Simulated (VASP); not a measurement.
VASP runs on ZnGeP$_{2}$ (space group I-42d) share one base input (PBE GGA, plane waves, VASP's PBE PAW potentials (set 64)) and change the settings named in each case.

### POSCAR
```
ZnGeP2
1
   -2.7027360000     2.7027360000     5.3282850000
    2.7027360000    -2.7027360000     5.3282850000
    2.7027360000     2.7027360000    -5.3282850000
Zn Ge P
2 2 4
Direct
  0.7500000000   0.2500000000   0.5000000000
  0.0000000000   0.0000000000   0.0000000000
  0.2500000000   0.7500000000   0.5000000000
  0.5000000000   0.5000000000   0.0000000000
  0.1295600000   0.6250000000   0.0045600000
  0.3750000000   0.3795600000   0.5045600000
  0.6204400000   0.1250000000   0.9954400000
  0.8750000000   0.8704400000   0.4954400000
```

File KPOINTS:
```
Automatic mesh
0
Gamma
 5 5 5
```

**INCAR**
```
ALGO = Normal
EDIFF = 1E-6
ENCUT = 300
GGA = PE
ISIF = 2
ISMEAR = -1
LASPH = .TRUE.
LCHARG = .FALSE.
LMAXMIX = 4
LREAL = .FALSE.
LWAVE = .FALSE.
NELM = 100
PREC = Accurate
SIGMA = 0.02
SYSTEM = ZnGeP2
```

POTCAR, in this order: Zn Ge_d P (PBE.64 set). Program: vasp_std.

```tsv
change	E(σ→0) (eV/atom)	pressure (GPa)
base run	-4.3044	3.88
GGA = PS	-4.7164	[?]
GGA_COMPAT = .FALSE., LNONCOLLINEAR = .TRUE., LSORBIT = .TRUE., MAGMOM = 0.0 0.0 0.0 0.0 0.0 0.0 0.0 0.0 0.0 0.0 0.0 0.0 0.0 0.0 0.0 0.0 0.0 0.0 0.0 0.0 0.0 0.0 0.0 0.0, program vasp_ncl	-4.3078	3.86
KPOINTS 6×6×6 Γ-centred mesh	-4.3047	3.89
```

What belongs in the gaps?

- GGA = PS, pressure (GPa): 0.64

Energies of different potentials or functionals have different zeros.  At 300 eV the pressure can carry a Pulay error.

Left out are runs that ran out of time, are held back, or changed the cell or the kind of run, fixed moments of cells without a moment, rows past the twelfth, gaps on odd meshes, pressures of charged cells and columns that move by less than the noise.

The structure comes from a computed database's ZnGeP2 entry; how it stands against other phases isn't given here. The cell was not relaxed at this level, its lattice was scaled by up to 2.5 %.
